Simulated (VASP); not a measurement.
# ZnF₂: screened Coulomb integrals of an active space by constrained RPA

ZnF₂, molecule in box, 3 atoms in the cell.

| Functional | Screened Coulomb integral, mean over all pairs of target states (eV) | Bare Coulomb integral, mean over all pairs (eV) | Time (s) |
|---|---|---|---|
| LDA | 8.17 | 10.76 | 206 |
| PBE | 8.05 | 10.61 | 204 |
| r2SCAN | 8.28 | 10.65 | 285 |
| PBE0 | 8.22 | 10.24 | 225 |
| HSE06 | 8.14 | 10.28 | 283 |

Limits: the cutoff lies under the usual one of these potentials, so the numbers hold a basis-set error; states of equal energy are mixed arbitrarily, so only means over all pairs are fixed, not single integrals; state 3 reaches far out, so the box's size bears on the integrals with it; the molecule sits in a small periodic box, and no larger one was tried.

## Input of the first row

INCAR.step1:
```
ENCUT = 420
PREC = Accurate
ISMEAR = -1
SIGMA = 0.02
LASPH = True
EDIFF = 1E-7
GGA = CA
ALGO = Normal
NELM = 150
LWAVE = True
LCHARG = False
```

INCAR.step2, as INCAR.step1 but for:
```
- ALGO = Normal
- NELM = 150
+ ALGO = Exact
+ NELM = 1
+ NBANDS = 133
+ LOPTICS = True
```

INCAR.step3:
```
ENCUT = 420
PREC = Accurate
ISMEAR = -1
SIGMA = 0.02
LASPH = True
GGA = CA
ALGO = CRPA
NBANDS = 136
ENCUTGW = 90
PRECFOCK = Fast
LOCALIZED_BASIS = BLOCH
LWAVE = False
LCHARG = False
NCRPA_BANDS = 12 13 14
NTARGET_STATES = 12 13 14
```

KPOINTS:
```
k-points
0
Gamma
  1 1 1
```

POSCAR:
```
ZnF2
1.0
    7.8000000000      0.0000000000      0.0000000000
    0.0000000000      6.4900000000      0.0000000000
    0.0000000000      0.0000000000      6.3900000000
F Zn
2 1
Direct
    0.3203461500      0.6147303600      0.3915414700
    0.6796538500      0.3852696400      0.6084585300
    0.4999871800      0.4999537800      0.4999765300
```

Commands (each step's output is kept before the next begins):
```
cat potpaw_LDA.64/F_GW/POTCAR potpaw_LDA.64/Zn_GW/POTCAR > POTCAR
cp INCAR.step1 INCAR
mpirun -np 4 vasp_std > vasp.out
cp INCAR.step2 INCAR
mpirun -np 4 vasp_std > vasp.out
cp INCAR.step3 INCAR
mpirun -np 4 vasp_std > vasp.out
```

Changes of the last row against the first:
```
(all steps)
- GGA = CA
+ GGA = PE
+ LHFCALC = True
+ HFSCREEN = 0.2
- cat potpaw_LDA.64/F_GW/POTCAR potpaw_LDA.64/Zn_GW/POTCAR > POTCAR
+ cat potpaw_PBE.64/F_GW/POTCAR potpaw_PBE.64/Zn_GW/POTCAR > POTCAR
```

VASP 6.6.1 took 206 s on 4 cores (Intel Xeon Platinum 8488C (Sapphire Rapids)), a shared host.
